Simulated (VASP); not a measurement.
Data:

```
CELL_PARAMETERS angstrom
      3.82089     0.00000     0.00000
      0.00000     5.38671     0.00000
      0.00000     0.00000     3.82015
ATOMIC_POSITIONS crystal
  Cd 0.50000 0.50000 0.24412
  Cd 0.00000 0.00000 0.75588
  S  0.50000 0.00000 0.25436
  S  0.00000 0.50000 0.74564
```

Level of theory: PBEsol GGA, VASP's PBE PAW potentials (set 64) (plane waves; VASP 6.6.1). Run with 400 eV cut-off, 7×5×7 Γ-centred mesh, tetrahedra with Blöchl corrections, potentials Cd S.

The cores are frozen, which limits the accuracy of field gradients.

Question: Give the principal components of the electric field gradient (V/Å², ordered |Vzz| ≥ |Vxx| ≥ |Vyy|) and the asymmetry η at each nucleus.

Answer: 
```json
[
 {"atom": "Cd1", "Vxx": "1.4", "Vyy": "1.3", "Vzz": "-2.7", "η": "0.02"},
 {"atom": "Cd2", "Vxx": "1.4", "Vyy": "1.3", "Vzz": "-2.7", "η": "0.02"},
 {"atom": "S3", "Vxx": "-0.6", "Vyy": "-0.5", "Vzz": "1.1", "η": "0.04"},
 {"atom": "S4", "Vxx": "-0.6", "Vyy": "-0.5", "Vzz": "1.1", "η": "0.04"}
]
```

The structure comes from a computed database's CdS entry (Pmmn); how it stands against other phases isn't given here. It is a very slightly distorted rocksalt structure. In ideal rocksalt the gradients vanish by symmetry, so these values rest on the small distortion left after relaxation and are sensitive to it. It was relaxed first, which changed the volume by -6 %.
